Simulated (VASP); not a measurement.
GaB4, 5 atoms in the cell. The cell holds a sheet with vacuum, 5 atoms: a = 3.003 Å, b = 3.003 Å, c = 18.000 Å, α = 90.00°, β = 90.00°, γ = 120.00°. The cell was built by a generator and needn't be a form met in nature. The cell isn't the ideal one: species swapped into a sheet of the MB2-sandwich type.

```yaml
Program: VASP 6.6.1
Task: single point
Functional: PBE
Potentials_or_basis: VASP PAW PBE potentials, release 64 (Ga_d, B)
Cutoff: 520 eV
k_mesh: 6 × 6 × 1
Occupations: gaussian, width 0.1 eV
Spin: no spin polarisation
Dipole_correction: yes
Further_INCAR_settings: ALGO = Fast; EDIFF = 1e-06; NBANDS = 20
```

Potentials or basis: VASP PAW PBE potentials, release 64 (Ga_d, B).

Command:

```console
$ cat potpaw_PBE.64/Ga_d/POTCAR potpaw_PBE.64/B/POTCAR > POTCAR
$ mpirun -np 1 vasp_std > vasp.out
```

Hardware: 1 thread of Intel(R) Xeon(R) 6975P-C (Granite Rapids), on a shared host.

**Question.** Estimate the wall time of this run.

**Answer.** It took 21 s on 1 thread of Intel(R) Xeon(R) 6975P-C (Granite Rapids), with other jobs on the host, peak memory 0.26 GiB. Counts: scf iterations 20, k points 7.
